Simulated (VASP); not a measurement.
Computed with MS2 meta-GGA, VASP's PBE PAW potentials (set 64) (plane waves; VASP 6.6.1).

A VASP calculation is set up with these files.

**INCAR**
```
ALGO = Normal
EDIFF = 1E-7
ENCUT = 520
ISIF = 2
ISMEAR = -5
LASPH = .TRUE.
LCHARG = .FALSE.
LEFG = .TRUE.
LMAXMIX = 4
LMIXTAU = .TRUE.
LORBIT = 11
LREAL = .FALSE.
LWAVE = .FALSE.
METAGGA = MS2
NEDOS = 601
NELM = 100
PREC = Accurate
SYSTEM = SnS2
```

File POSCAR:
```
SnS2
1
    1.8261722774    -3.1630234443     0.0000000000
    1.8261722774     3.1630234443     0.0000000000
   -0.0000000000     0.0000000000     6.3597816608
Sn S
1 2
Direct
  0.0000000000   0.0000000000   0.0000000000
  0.3333330000   0.6666670000   0.2292741150
  0.6666670000   0.3333330000   0.7707258850
```

### KPOINTS_OPT
```
k-points along high-symmetry lines
6
Line-mode
Reciprocal
  0.000000   0.000000   0.000000 ! GAMMA
  0.500000  -0.000000   0.000000 ! M

  0.500000  -0.000000   0.000000 ! M
  0.333333   0.333333   0.000000 ! K

  0.333333   0.333333   0.000000 ! K
  0.000000   0.000000   0.000000 ! GAMMA

  0.000000   0.000000   0.000000 ! GAMMA
  0.000000   0.000000   0.500000 ! A

  0.000000   0.000000   0.500000 ! A
  0.500000  -0.000000   0.500000 ! L

  0.500000  -0.000000   0.500000 ! L
  0.333333   0.333333   0.500000 ! H

  0.333333   0.333333   0.500000 ! H
  0.000000   0.000000   0.500000 ! A

  0.500000  -0.000000   0.500000 ! L
  0.500000  -0.000000   0.000000 ! M

  0.333333   0.333333   0.500000 ! H
  0.333333   0.333333   0.000000 ! K
```

KPOINTS:
```
Automatic mesh
0
Gamma
8 8 4
0 0 0
```

POTCAR, in this order: Sn_d S (PBE.64 set). Program: vasp_std.

What VASP printed:

OSZICAR:
```
       N       E                     dE             d eps       ncg     rms          rms(c)
DAV:   1     0.172455295620E+03    0.17246E+03   -0.11945E+04  1210   0.165E+03
DAV:   2    -0.162509308799E+02   -0.18871E+03   -0.18583E+03  1320   0.389E+02
DAV:   3    -0.368087554456E+02   -0.20558E+02   -0.20333E+02  1535   0.121E+02
DAV:   4    -0.374474854854E+02   -0.63873E+00   -0.63811E+00  1541   0.224E+01
DAV:   5    -0.374625970486E+02   -0.15112E-01   -0.15109E-01  1878   0.347E+00    0.129E+01
DAV:   6    -0.256179083397E+02    0.11845E+02   -0.10330E+01  1232   0.496E+01    0.609E+00
DAV:   7    -0.190915858247E+02    0.65263E+01   -0.56505E+00  1220   0.231E+01    0.310E+00
DAV:   8    -0.192519035146E+02   -0.16032E+00   -0.60825E-01  1406   0.977E+00    0.202E+00
DAV:   9    -0.191418487111E+02    0.11005E+00   -0.27379E-01  1376   0.630E+00    0.103E+00
DAV:  10    -0.192409279763E+02   -0.99079E-01   -0.27135E-01  1212   0.635E+00    0.612E-01
DAV:  11    -0.192426027099E+02   -0.16747E-02   -0.74557E-02  1214   0.354E+00    0.238E-01
DAV:  12    -0.192518107181E+02   -0.92080E-02   -0.92137E-03  1429   0.105E+00    0.119E-01
DAV:  13    -0.192535963005E+02   -0.17856E-02   -0.21596E-03  1378   0.533E-01    0.355E-02
DAV:  14    -0.192537269859E+02   -0.13069E-03   -0.50163E-04  1558   0.295E-01    0.233E-02
DAV:  15    -0.192536859720E+02    0.41014E-04   -0.15682E-04  1252   0.147E-01    0.300E-02
DAV:  16    -0.192538270965E+02   -0.14112E-03   -0.19800E-04  1236   0.186E-01    0.728E-03
DAV:  17    -0.192538257527E+02    0.13438E-05   -0.11372E-05  1571   0.375E-02    0.455E-03
DAV:  18    -0.192538249973E+02    0.75538E-06   -0.35648E-07  1753   0.541E-03    0.439E-03
DAV:  19    -0.192538245408E+02    0.45652E-06   -0.13482E-08  1116   0.130E-03    0.432E-03
DAV:  20    -0.192537961399E+02    0.28401E-04   -0.34314E-06  1238   0.232E-02    0.586E-03
DAV:  21    -0.192537895497E+02    0.65902E-05   -0.14765E-06  1228   0.150E-02    0.531E-03
DAV:  22    -0.192537932886E+02   -0.37390E-05   -0.63533E-08   916   0.205E-03    0.389E-03
DAV:  23    -0.192538008921E+02   -0.76034E-05   -0.45403E-08   789   0.247E-03    0.186E-03
DAV:  24    -0.192538099633E+02   -0.90712E-05   -0.36988E-08   637   0.216E-03    0.591E-04
DAV:  25    -0.192538117488E+02   -0.17855E-05   -0.15225E-08   633   0.188E-03    0.676E-04
DAV:  26    -0.192538104582E+02    0.12906E-05   -0.25850E-09   632   0.621E-04    0.365E-04
DAV:  27    -0.192538102110E+02    0.24723E-06   -0.46525E-10   630   0.288E-04    0.301E-04
DAV:  28    -0.192538106350E+02   -0.42408E-06   -0.39028E-10   625   0.212E-04    0.359E-04
DAV:  29    -0.192538106671E+02   -0.32093E-07   -0.57563E-10   625   0.257E-04
   1 F= -.19253811E+02 E0= -.19253811E+02  d E =0.000000E+00
       N       E                     dE             ncg
       N       E                     dE             ncg
```

OUTCAR:
```
------------------------ aborting loop because EDIFF is reached ----------------------------------------
  FORCE on cell =-STRESS in cart. coord.  units (eV):
  Direction    XX          YY          ZZ          XY          YZ          ZX
  --------------------------------------------------------------------------------------
  Total       -0.0298782     -0.0298782      0.0506047      0.0000000     -0.0000000      0.0000000
  in kB       -0.6515510     -0.6515511      1.1035314      0.0000000     -0.0000000      0.0000000
  external PRESSURE =      -0.0665236 kB  Pullay stress =       0.0000000 kB
  volume of cell :       73.47
      direct lattice vectors                 reciprocal lattice vectors
     1.826172277 -3.163023444  0.000000000     0.273796731 -0.158076603  0.000000000
     1.826172277  3.163023444  0.000000000     0.273796731  0.158076603  0.000000000
     0.000000000  0.000000000  6.359781661     0.000000000  0.000000000  0.157238102
 POSITION                                       TOTAL-FORCE (eV/Angst)
 -----------------------------------------------------------------------------------
      0.00000      0.00000      0.00000         0.000000      0.000000      0.000000
      1.82617      1.05434      1.45813        -0.000000      0.000000      0.001570
      1.82617     -1.05434      4.90165        -0.000000     -0.000000     -0.001570
 -----------------------------------------------------------------------------------
    total drift:                                0.000000     -0.000000      0.000000
  FREE ENERGIE OF THE ION-ELECTRON SYSTEM (eV)
  ---------------------------------------------------
  free  energy   TOTEN  =       -19.2538106671 eV

  energy  without entropy=      -19.2538106671  energy(sigma->0) =      -19.25381067

 total charge

# of ion       s       p       d       tot
------------------------------------------
    1        1.039   1.157  10.178  12.374
    2        1.350   2.368   0.000   3.719
    3        1.350   2.368   0.000   3.719
--------------------------------------------------
tot          3.739   5.894  10.178  19.811

 Electric field gradients after diagonalization (V/A^2)
 (convention: |V_zz| > |V_xx| > |V_yy|)
----------------------------------------------------------------------
 ion       V_xx      V_yy      V_zz     asymmetry (V_yy - V_xx)/ V_zz
----------------------------------------------------------------------
   1      -6.365    -6.361    12.727       0.000
   2      24.842    24.841   -49.682       0.000
   3      24.842    24.841   -49.682       0.000
```
(Selected blocks of OUTCAR.)

The compound is SnS2 in the 1T layered structure. It was relaxed first, which changed the volume by +8 %.
